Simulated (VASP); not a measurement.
A convergence study with VASP on ZrN (rock salt): one setting is varied, all else stays as given below, so the limit is that of these other settings. Each run relaxes cell and ions from the cell shown.

```
CELL_PARAMETERS angstrom
      0.00000     2.29000     2.29000
      2.29000     0.00000     2.29000
      2.29000     2.29000     0.00000
ATOMIC_POSITIONS crystal
  Zr 0.00000 0.00000 0.00000
  N  0.50000 0.50000 0.50000
```

All values below come from PBE GGA, VASP's PBE PAW potentials (set 64) (plane waves; VASP). The tightest run used: 700 eV cut-off, 18×18×18 Γ-centred mesh, first-order Methfessel-Paxton smearing of 0.10 eV, potentials Zr_sv N.

```
setting     relaxed volume (Å³/atom)  E (eV/atom)  irreducible k-points
----------  ------------------------  -----------  --------------------
2×2×2 mesh                    12.117     -10.1522                     3
3×3×3 mesh                    12.236     -10.0919                     4
4×4×4 mesh                    12.145     -10.1768                     8
```

Problem. These are the cheaper rows. Estimate the results at 18×18×18 mesh, and how far the last row shown lies from them.

Solution. 
```tsv
quantity	tightest run	last row shown is off by
relaxed volume (Å³/atom)	12.133	0.012
E (eV/atom)	-10.1872	0.0104
```

The compound is ZrN in the rock salt structure. The electron count is odd and the run is not spin-polarised, which forces a metal.
